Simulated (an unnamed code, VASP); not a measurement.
# Cross-check of SnSeS between VASP and the unnamed code

One calculation is typed for both programs; each brings its own data sets. How far apart do they land? The cell is taken from a series of runs on this material, whose earlier steps may have relaxed, scaled, displaced or heated it; both programs get it as it stands.

Main program and level: unnamed code; plane waves, with VASP 6.6.1 beside it; PBEsol.

### Step 1. The starting structure

The cell holds 3 atoms: 1 Sn, 1 S and 1 Se. Cell: a = 3.725 Å, b = 3.641 Å, c = 30.000 Å, α = 90.0°, β = 90.0°, γ = 120.8°. Vacuum lies along c.

As a file:

```
Sn S Se
1.0
     3.72453    0.00000    0.00000
    -1.86227    3.12877    0.00000
     0.00000    0.00000   30.00000
Sn S Se
1 1 1
Direct
  0.00034 0.00067 0.33393
  0.33458 0.66915 0.38301
  0.66509 0.33017 0.27973
```

### Step 2. VASP: zone-centre phonons, PBEsol, pair 1

Second derivatives magnify differences that forces hide, and they need a tight electronic threshold.

Lines of VASP's logs that name or quote its potential files are left out.

File INCAR:

```
SYSTEM = SnSeS
PREC = Accurate
ENCUT = 500
EDIFF = 1E-08
NELM = 120
ISMEAR = 0
SIGMA = 0.01
LREAL = .FALSE.
ALGO = Normal
GGA = PS
NBANDS = 19
LORBIT = 11
LWAVE = .FALSE.
LCHARG = .FALSE.
ISIF = 2
IBRION = 8
LASPH = .TRUE.
GGA_COMPAT = .FALSE.
EFERMI = MIDGAP
NELMDL = -8
KPAR = 2
```

File POSCAR:

```
SnSeS
1.0
    3.7245322168      0.0000000000      0.0000000000
   -1.8622661084      3.1287733314      0.0000000000
    0.0000000000      0.0000000000     30.0000000000
Sn S Se
1 1 1
Direct
    0.0003360462      0.0006720925      0.3339284408
    0.3345772291      0.6691544583      0.3830110544
    0.6650867246      0.3301734492      0.2797271717
```

File KPOINTS:

```
Automatic mesh
0
Gamma
9 9 1
0 0 0
```

Potentials, in the order of the species: Sn_d, S and Se (PBE family, release 64).

Run with:

```sh
> mpirun -np 2 vasp_std
```

Numbers of over 12 decimals in the logs are rounded to 6 here.

The program printed:

```text
[banner, memory and clock lines left out]
running    2 mpi-ranks, on    1 nodes
 distrk:  each k-point on    1 cores,    2 groups
 distr:  one band on    1 cores,    1 groups

 POSCAR found type information on POSCAR SnS Se
 POSCAR found :  3 types and       3 ions
|                                                                             |
|               ----> ADVICE to this user running VASP <----                  |
|                                                                             |
|     You enforced a specific xc type in the INCAR file but a different       |
|     [... a line on the potential file left out ...]
|     I HOPE YOU KNOW WHAT YOU ARE DOING!                                     |
|                                                                             |

 LDA part: xc-table for (Slater+PW92), standard interpolation
 POSCAR, INCAR and KPOINTS ok, starting setup
 FFT: planning ... GRIDC
 FFT: planning ... GRID_SOFT
 FFT: planning ... GRID
 WAVECAR not read
 entering main loop
       N       E                     dE             d eps       ncg     rms          rms(c)
DAV:   1     0.179033026791E+03    0.17903E+03   -0.10349E+04  1150   0.100E+03
DAV:   2     0.824171053967E+01   -0.17079E+03   -0.16580E+03  1257   0.218E+02
DAV:   3    -0.132615689635E+02   -0.21503E+02   -0.21317E+02  1209   0.913E+01
DAV:   4    -0.138921358790E+02   -0.63057E+00   -0.62963E+00  1395   0.186E+01
DAV:   5    -0.139024714304E+02   -0.10336E-01   -0.10334E-01  1433   0.239E+00
DAV:   6    -0.139028047695E+02   -0.33334E-03   -0.33334E-03  1409   0.323E-01
DAV:   7    -0.139028084533E+02   -0.36838E-05   -0.36838E-05  1453   0.358E-02
DAV:   8    -0.139028085651E+02   -0.11176E-06   -0.11172E-06  1447   0.561E-03    0.696E+00
DAV:   9    -0.135585191867E+02    0.34429E+00   -0.73656E-01  1476   0.961E+00    0.474E+00
DAV:  10    -0.135267320835E+02    0.31787E-01   -0.35133E-01  1246   0.444E+00    0.681E-01
DAV:  11    -0.135178787356E+02    0.88533E-02   -0.51291E-02  1256   0.237E+00    0.418E-01
DAV:  12    -0.135178206728E+02    0.58063E-04   -0.48715E-03  1129   0.431E-01    0.128E-01
DAV:  13    -0.135177545854E+02    0.66087E-04   -0.53289E-04  1357   0.221E-01    0.562E-02
DAV:  14    -0.135177173949E+02    0.37190E-04   -0.12323E-04  1307   0.821E-02    0.210E-02
[...]
DAV:  23    -0.135179182562E+02   -0.14888E-05   -0.12411E-08  1131   0.408E-04    0.269E-04
DAV:  24    -0.135179203176E+02   -0.20615E-05   -0.24791E-08   944   0.519E-04    0.109E-04
DAV:  25    -0.135179214838E+02   -0.11661E-05   -0.15658E-08   997   0.358E-04    0.158E-04
DAV:  26    -0.135179220134E+02   -0.52963E-06   -0.61391E-09  1060   0.228E-04    0.888E-05
DAV:  27    -0.135179222483E+02   -0.23494E-06   -0.14794E-09  1053   0.174E-04    0.342E-05
DAV:  28    -0.135179222952E+02   -0.46875E-07    0.36046E-10  1100   0.550E-05    0.244E-05
DAV:  29    -0.135179223259E+02   -0.30726E-07    0.34204E-10   958   0.462E-05    0.102E-05
DAV:  30    -0.135179223303E+02   -0.43669E-08    0.48317E-10   892   0.191E-05
   1 F= -.13517922E+02 E0= -.13517922E+02  d E =0.000000E+00
 Linear response reoptimize wavefunctions to high precision
DAV:   1    -0.135179223322E+02   -0.18899E-08    0.48753E-10   982   0.162E-05
DAV:   2    -0.135179223322E+02    0.16371E-10    0.47928E-10   743   0.658E-06
 Linear response DOF=           9
 Linear response progress:
  Degree of freedom:   1/  9
       N       E                     dE             d eps       ncg     rms          rms(c)
RMM:   1    -0.207494013126E+00   -0.20749E+00    0.94848E-01  1847   0.141E+01
RMM:   2    -0.212893454397E+00   -0.53994E-02   -0.14888E-02  2824   0.958E-01    0.835E-02
RMM:   3    -0.212847682820E+00    0.45772E-04   -0.12703E-03  3035   0.249E-01    0.463E-02
RMM:   4    -0.212618984378E+00    0.22870E-03   -0.16001E-04  3119   0.826E-02    0.193E-02
RMM:   5    -0.212533536186E+00    0.85448E-04   -0.24016E-05  3153   0.318E-02    0.530E-03
RMM:   6    -0.212539194130E+00   -0.56579E-05   -0.71255E-06  3412   0.121E-02    0.213E-03
RMM:   7    -0.212545688949E+00   -0.64948E-05   -0.77439E-07  3394   0.480E-03    0.420E-04
[...]
RMM:  12    -0.241585461022E+00    0.85196E-06    0.13481E-07  1991   0.394E-04    0.736E-05
RMM:  13    -0.241584854980E+00    0.60604E-06    0.70265E-08  1957   0.217E-04    0.358E-05
RMM:  14    -0.241584734451E+00    0.12053E-06    0.91463E-08  2043   0.107E-04    0.302E-05
RMM:  15    -0.241584899794E+00   -0.16534E-06    0.61573E-09  1965   0.676E-05    0.124E-05
RMM:  16    -0.241584998129E+00   -0.98336E-07    0.19717E-08  1978   0.355E-05    0.349E-06
RMM:  17    -0.241585024826E+00   -0.26697E-07   -0.23929E-09  1897   0.273E-05    0.627E-06
RMM:  18    -0.241584989733E+00    0.35093E-07    0.57603E-09  1903   0.193E-05    0.164E-06
RMM:  19    -0.241584984959E+00    0.47740E-08    0.32336E-09  2005   0.993E-06    0.949E-07
 first order change of Fermi-energy   0.22283E+01
 force on displaced ion       1 direction 3 :   0.000  -0.652 -18.818
 Linear response progress:
  Degree of freedom:   4/  9
       N       E                     dE             d eps       ncg     rms          rms(c)
RMM:   1    -0.102002005941E+00   -0.10200E+00    0.19123E-02  3604   0.188E+00
RMM:   2    -0.100769965418E+00    0.12320E-02   -0.33590E-03  2778   0.387E-01    0.125E-01
[...]
RMM:  11    -0.100856534075E+00   -0.95192E-07    0.47702E-07  2102   0.409E-05    0.903E-06
RMM:  12    -0.100856488856E+00    0.45219E-07    0.11911E-07  1996   0.249E-05    0.397E-06
RMM:  13    -0.100856517251E+00   -0.28395E-07    0.10487E-07  2029   0.188E-05    0.511E-06
RMM:  14    -0.100856512419E+00    0.48315E-08    0.33818E-08  1859   0.171E-05    0.309E-06
 first order change of Fermi-energy  -0.33155E+00
 force on displaced ion       2 direction 2 :  -0.000  -3.584  -0.258
 Linear response progress:
  Degree of freedom:   6/  9
       N       E                     dE             d eps       ncg     rms          rms(c)
RMM:   1    -0.143706120980E+00   -0.14371E+00    0.85358E-03  2195   0.200E+00
RMM:   2    -0.140256434125E+00    0.34497E-02   -0.38415E-03  1788   0.355E-01    0.179E-01
RMM:   3    -0.140016348050E+00    0.24009E-03   -0.40359E-04  1853   0.121E-01    0.726E-02
RMM:   4    -0.139971365382E+00    0.44983E-04   -0.10073E-04  1952   0.586E-02    0.320E-02
RMM:   5    -0.139969102460E+00    0.22629E-05   -0.17748E-05  1898   0.245E-02    0.120E-02
RMM:   6    -0.139952328333E+00    0.16774E-04   -0.27356E-06  1964   0.976E-03    0.375E-03
RMM:   7    -0.139950771656E+00    0.15567E-05   -0.63578E-07  1794   0.443E-03    0.800E-04
RMM:   8    -0.139953826182E+00   -0.30545E-05   -0.13561E-07  1939   0.193E-03    0.388E-04
RMM:   9    -0.139955032239E+00   -0.12061E-05   -0.22377E-08  1889   0.695E-04    0.187E-04
RMM:  10    -0.139955632064E+00   -0.59983E-06   -0.48643E-08  1785   0.595E-04    0.121E-04
RMM:  11    -0.139956021029E+00   -0.38896E-06   -0.19186E-07  2004   0.276E-04    0.745E-05
RMM:  12    -0.139957304653E+00   -0.12836E-05   -0.67529E-08  1899   0.409E-04    0.327E-05
RMM:  13    -0.139957535483E+00   -0.23083E-06    0.10794E-07  2002   0.145E-04    0.219E-05
RMM:  14    -0.139957766219E+00   -0.23074E-06   -0.64133E-08  1874   0.119E-04    0.105E-05
RMM:  15    -0.139957822548E+00   -0.56328E-07   -0.76638E-08  2032   0.614E-05    0.687E-06
RMM:  16    -0.139957845125E+00   -0.22578E-07    0.53072E-08  1954   0.386E-05    0.281E-06
RMM:  17    -0.139957844988E+00    0.13769E-09    0.10255E-08  1909   0.239E-05    0.221E-06
 first order change of Fermi-energy  -0.63388E+00
 force on displaced ion       2 direction 3 :   0.000  -0.265 -10.119
 Linear response progress:
  Degree of freedom:   7/  9
       N       E                     dE             d eps       ncg     rms          rms(c)
RMM:   1    -0.776597862347E-01   -0.77660E-01    0.53960E-02  3588   0.142E+00
RMM:   2    -0.776696649416E-01   -0.98787E-05   -0.23671E-03  2658   0.293E-01    0.879E-02
RMM:   3    -0.779023000906E-01   -0.23264E-03   -0.29803E-04  2976   0.917E-02    0.454E-02
RMM:   4    -0.781784826175E-01   -0.27618E-03   -0.78771E-05  3078   0.497E-02    0.783E-03
RMM:   5    -0.782020885487E-01   -0.23606E-04   -0.62279E-06  3243   0.131E-02    0.370E-03
RMM:   6    -0.781913395955E-01    0.10749E-04    0.13130E-08  3195   0.450E-03    0.104E-03
RMM:   7    -0.781955727086E-01   -0.42331E-05   -0.37894E-08  3169   0.151E-03    0.346E-04
RMM:   8    -0.781959912416E-01   -0.41853E-06   -0.68390E-09  3324   0.493E-04    0.685E-05
RMM:   9    -0.781959694051E-01    0.21837E-07    0.23051E-08  3293   0.197E-04    0.142E-05
RMM:  10    -0.781958731942E-01    0.96211E-07    0.44216E-08  3443   0.617E-05    0.614E-06
RMM:  11    -0.781959043515E-01   -0.31157E-07    0.73269E-10  3249   0.273E-05    0.322E-06
RMM:  12    -0.781959028208E-01    0.15307E-08    0.30904E-09  3517   0.111E-05    0.101E-06
 first order change of Fermi-energy  -0.37148E-03
 force on displaced ion       3 direction 1 :  -3.470   0.002  -0.001
 Linear response progress:
  Degree of freedom:   8/  9
       N       E                     dE             d eps       ncg     rms          rms(c)
RMM:   1    -0.775986137384E-01   -0.77599E-01    0.46896E-02  2168   0.142E+00
RMM:   2    -0.770626382224E-01    0.53598E-03   -0.24846E-03  1624   0.298E-01    0.867E-02
RMM:   3    -0.772946459200E-01   -0.23201E-03   -0.29402E-04  1802   0.911E-02    0.452E-02
RMM:   4    -0.775698586724E-01   -0.27521E-03   -0.61432E-05  1876   0.486E-02    0.760E-03
RMM:   5    -0.775961569792E-01   -0.26298E-04   -0.52934E-06  1987   0.137E-02    0.368E-03
RMM:   6    -0.775864607157E-01    0.96963E-05   -0.77790E-07  1945   0.474E-03    0.101E-03
RMM:   7    -0.775904116495E-01   -0.39509E-05   -0.10650E-07  1910   0.159E-03    0.365E-04
RMM:   8    -0.775908392558E-01   -0.42761E-06   -0.17240E-08  1997   0.501E-04    0.822E-05
RMM:   9    -0.775908197565E-01    0.19499E-07   -0.73827E-10  1999   0.180E-04    0.231E-05
RMM:  10    -0.775907060865E-01    0.11367E-06    0.81718E-08  2039   0.737E-05    0.827E-06
RMM:  11    -0.775907148303E-01   -0.87438E-08   -0.27455E-08  2054   0.357E-05    0.627E-06
 first order change of Fermi-energy  -0.37484E+00
 force on displaced ion       3 direction 2 :   0.000  -3.649  -0.193
 Linear response progress:
  Degree of freedom:   9/  9
       N       E                     dE             d eps       ncg     rms          rms(c)
RMM:   1    -0.119803093015E+00   -0.11980E+00    0.54887E-02  2157   0.157E+00
RMM:   2    -0.117891650959E+00    0.19114E-02   -0.24689E-03  1724   0.264E-01    0.111E-01
RMM:   3    -0.117630504930E+00    0.26115E-03   -0.32866E-04  1858   0.994E-02    0.491E-02
RMM:   4    -0.117571633065E+00    0.58872E-04   -0.58356E-05  1933   0.438E-02    0.283E-02
RMM:   5    -0.117553159873E+00    0.18473E-04   -0.25971E-05  1872   0.272E-02    0.942E-03
RMM:   6    -0.117545408608E+00    0.77513E-05   -0.30765E-06  2007   0.981E-03    0.386E-03
RMM:   7    -0.117544576661E+00    0.83195E-06   -0.60468E-07  1927   0.421E-03    0.770E-04
RMM:   8    -0.117547579990E+00   -0.30033E-05   -0.14364E-07  1845   0.151E-03    0.674E-04
RMM:   9    -0.117552067224E+00   -0.44872E-05   -0.22869E-07  1814   0.123E-03    0.461E-04
RMM:  10    -0.117552265169E+00   -0.19795E-06   -0.33322E-07  2043   0.390E-04    0.269E-04
RMM:  11    -0.117554462596E+00   -0.21974E-05   -0.71436E-08  1885   0.591E-04    0.239E-04
RMM:  12    -0.117554920382E+00   -0.45779E-06   -0.83429E-09  1881   0.328E-04    0.748E-05
RMM:  13    -0.117555250923E+00   -0.33054E-06   -0.47489E-07  1987   0.279E-04    0.494E-05
RMM:  14    -0.117555253907E+00   -0.29841E-08    0.79285E-09  1971   0.898E-05    0.459E-05
 first order change of Fermi-energy  -0.15920E+01
 force on displaced ion       3 direction 3 :   0.000  -0.187 -10.308
 Linear response finished
```

Parts of OUTCAR (step 2):

```text
ion  position               nearest neighbor table
   1  0.000  0.001  0.334-   2 2.56   2 2.59   2 2.59   3 2.65   3 2.68   3 2.68
   2  0.335  0.669  0.383-   1 2.56   1 2.59   1 2.59
   3  0.665  0.330  0.280-   1 2.65   1 2.68   1 2.68

  LATTYP: Found a base centered orthorhombic cell.
 ALAT       =     3.7245322168
 B/A-ratio  =     1.6800892833
 C/A-ratio  =     8.0547027798

 Subroutine GETGRP returns: Found  2 space group operations
 (whereof  2 operations were pure point group operations)

The static configuration has the point symmetry C_1h.

 Found     25 irreducible k-points:

   k-points           NKPTS =     25   k-points in BZ     NKDIM =     25   number of bands    NBANDS=     19

   dimension x,y,z NGX =    28 NGY =   28 NGZ =  224
   dimension x,y,z NGXF=    56 NGYF=   56 NGZF=  448

   ENCUT  =  500.0 eV  36.75 Ry    6.06 a.u.   6.79  6.64 54.70*2*pi/ulx,y,z

   NELECT =      26.0000    total number of electrons

 k-points in reciprocal lattice and weights: Automatic mesh
   0.00000000  0.00000000  0.00000000       0.012
   0.11111111 -0.00000000  0.00000000       0.049
   0.22222222  0.00000000  0.00000000       0.049
   0.33333333 -0.00000000  0.00000000       0.049
   0.44444444  0.00000000  0.00000000       0.049
   0.00000000  0.11111111  0.00000000       0.025
   0.11111111  0.11111111  0.00000000       0.049
   0.22222222  0.11111111  0.00000000       0.049
   0.33333333  0.11111111  0.00000000       0.049
[...]
0.00000000  0.44444444  0.00000000       0.025
   0.11111111  0.44444444  0.00000000       0.025

 average (electrostatic) potential at core
       1-110.3707       2 -94.7271       3 -61.0813

  Total        0.4502436      1.6598938      0.0249579      0.0000000     -0.0000563      0.0000000
  in kB        2.0634362      7.6071818      0.1143803      0.0000000     -0.0002578      0.0000000
  external PRESSURE =       3.2616661 kB  Pullay stress =       0.0000000 kB

  energy-cutoff  :      500.00
  volume of cell :      349.60
      direct lattice vectors                 reciprocal lattice vectors
     3.724532217  0.000000000  0.000000000     0.268490093  0.159807038  0.000000000
    -1.862266108  3.128773331  0.000000000     0.000000000  0.319614077  0.000000000
     0.000000000  0.000000000 30.000000000     0.000000000  0.000000000  0.033333333

 POSITION                                       TOTAL-FORCE (eV/Angst)
 -----------------------------------------------------------------------------------
     -0.00000      0.00210     10.01785        -0.000000      0.002241      0.012734
     -0.00000      2.09363     11.49033         0.000000     -0.001145      0.007614
      1.86227      1.03304      8.39182         0.000000     -0.001096     -0.020349
 -----------------------------------------------------------------------------------
    total drift:                                0.000000      0.000033      0.001069

 Eigenvectors and eigenvalues of the dynamical matrix
 ----------------------------------------------------

   1 f  =   10.056991 THz    63.189938 2PiTHz  335.465109 cm-1    41.592354 meV
             X         Y         Z           dx          dy          dz
     -0.000000  0.002103 10.017853     0.000000   -0.029369   -0.545997
     -0.000000  2.093633 11.490332     0.000000    0.038749    0.823443
      1.862266  1.033038  8.391815    -0.000000    0.011148    0.146083

   2 f  =    6.843682 THz    43.000119 2PiTHz  228.280643 cm-1    28.303180 meV
             X         Y         Z           dx          dy          dz
     -0.000000  0.002103 10.017853     0.000000    0.032861    0.426402
     -0.000000  2.093633 11.490332    -0.000000   -0.027828    0.426745
      1.862266  1.033038  8.391815    -0.000000   -0.022680   -0.796053

   3 f  =    5.907230 THz    37.116220 2PiTHz  197.043978 cm-1    24.430329 meV
             X         Y         Z           dx          dy          dz
     -0.000000  0.002103 10.017853    -0.000000    0.529098   -0.045462
     -0.000000  2.093633 11.490332     0.000000   -0.837984    0.022277
      1.862266  1.033038  8.391815     0.000000   -0.116223    0.042037

   4 f  =    5.557166 THz    34.916703 2PiTHz  185.367102 cm-1    22.982581 meV
             X         Y         Z           dx          dy          dz
     -0.000000  0.002103 10.017853     0.521724    0.000000    0.000000
     -0.000000  2.093633 11.490332    -0.847316   -0.000000    0.000000
      1.862266  1.033038  8.391815    -0.099302   -0.000000    0.000000

   5 f  =    4.096621 THz    25.739828 2PiTHz  136.648564 cm-1    16.942255 meV
             X         Y         Z           dx          dy          dz
     -0.000000  0.002103 10.017853     0.000000    0.447664   -0.012760
     -0.000000  2.093633 11.490332     0.000000    0.395382   -0.003572
      1.862266  1.033038  8.391815    -0.000000   -0.801712    0.018749

   6 f  =    4.017879 THz    25.245079 2PiTHz  134.022020 cm-1    16.616605 meV
             X         Y         Z           dx          dy          dz
     -0.000000  0.002103 10.017853    -0.459547    0.000000   -0.000000
     -0.000000  2.093633 11.490332    -0.377195    0.000000   -0.000000
      1.862266  1.033038  8.391815     0.804077   -0.000000   -0.000000

   7 f/i=    0.001540 THz     0.009675 2PiTHz    0.051365 cm-1     0.006368 meV
             X         Y         Z           dx          dy          dz
     -0.000000  0.002103 10.017853     0.718764   -0.000000   -0.000000
     -0.000000  2.093633 11.490332     0.373872   -0.000000   -0.000000
      1.862266  1.033038  8.391815     0.586173   -0.000000   -0.000000

   8 f/i=    0.005223 THz     0.032819 2PiTHz    0.174229 cm-1     0.021602 meV
             X         Y         Z           dx          dy          dz
     -0.000000  0.002103 10.017853    -0.000000   -0.696220   -0.181269
     -0.000000  2.093633 11.490332    -0.000000   -0.361028   -0.094183
      1.862266  1.033038  8.391815    -0.000000   -0.566953   -0.147552

   9 f/i=    0.010122 THz     0.063597 2PiTHz    0.337628 cm-1     0.041861 meV
             X         Y         Z           dx          dy          dz
     -0.000000  0.002103 10.017853    -0.000000    0.181626   -0.696405
     -0.000000  2.093633 11.490332    -0.000000    0.094013   -0.361179
      1.862266  1.033038  8.391815    -0.000000    0.147223   -0.566629

 ELASTIC MODULI CONTR FROM IONIC RELAXATION (kBar)
 Direction    XX          YY          ZZ          XY          YZ          ZX
 --------------------------------------------------------------------------------
 XX         -41.7492    -37.0554    -98.1722      0.0000      7.3180      0.0000
 YY         -37.0554    -45.5543    -97.5057      0.0000    -19.8530     -0.0000
 ZZ         -98.1722    -97.5057   -240.1675      0.0000     -2.6959      0.0000
 XY           0.0000      0.0000      0.0000     -1.1289      0.0000      6.8680
 YZ           7.3180    -19.8530     -2.6959      0.0000    -61.0539     -0.0000
 ZX           0.0000     -0.0000      0.0000      6.8680     -0.0000    -92.7520
 --------------------------------------------------------------------------------
```

Energies printed during the response cycles are not total energies of the cell.

(Continued in part 2 of 3.)

[Lines on the potential files, build, host, timing and source positions are cut from VASP's logs without a mark.]

[Logs are printed without paths, hosts, clocks, repeated set-up lines and the standing remarks that a program may print on its own settings, such as how far it seeks lower states.]

[Hosts, paths, dates, database ids (printed as entryN), source tags and the programs' standing remarks are cut or masked in the printed files.]

[VASP runs that did not converge can be left out without a line of their own.]
